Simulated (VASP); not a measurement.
VASP runs on NbAs (space group I4_1md) share one base input (PBE GGA, plane waves, VASP's PBE PAW potentials (set 64)) and change the settings named in each case.

File KPOINTS:
```
Automatic mesh
0
Gamma
10 10 10
0 0 0
```

### POSCAR
```
NbAs
1
   -1.7168040000     1.7168040000     5.8489320000
    1.7168040000    -1.7168040000     5.8489320000
    1.7168040000     1.7168040000    -5.8489320000
Nb As
2 2
Direct
  0.7497200000   0.7497200000   0.0000000000
  0.4997200000   0.9997200000   0.5000000000
  0.1672800000   0.1672800000   0.0000000000
  0.9172800000   0.4172800000   0.5000000000
```

**INCAR**
```
SYSTEM = NbAs
PREC = Accurate
ENCUT = 300
EDIFF = 1E-6
NELM = 100
ALGO = Normal
LREAL = .FALSE.
LASPH = .TRUE.
ISMEAR = -1
SIGMA = 0.136
GGA = PE
LMAXMIX = 4
LWAVE = .FALSE.
LCHARG = .FALSE.
ISIF = 2
```

POTCAR, in this order: Nb_sv As (PBE.64 set). Program: vasp_std.

| change | E (eV/atom) | P (GPa) | −TS (eV) |
|---|---|---|---|
| base run | -8.1212 | 4.65 | -0.0671 |
| NEDOS = 601 | -8.1212 | 4.65 | -0.0671 |
| NEDOS = 601, KPOINTS 15×15×15 Γ-centred mesh | -8.1220 | 4.63 | -0.0635 |
| NEDOS = 601, KPOINTS 20×20×20 Γ-centred mesh | -8.1221 | 4.63 | -0.0630 |
 Energies of different potentials or functionals have different zeros.

The structure comes from a computed database's NbAs entry; how it stands against other phases isn't given here. The cell was not relaxed at this level.
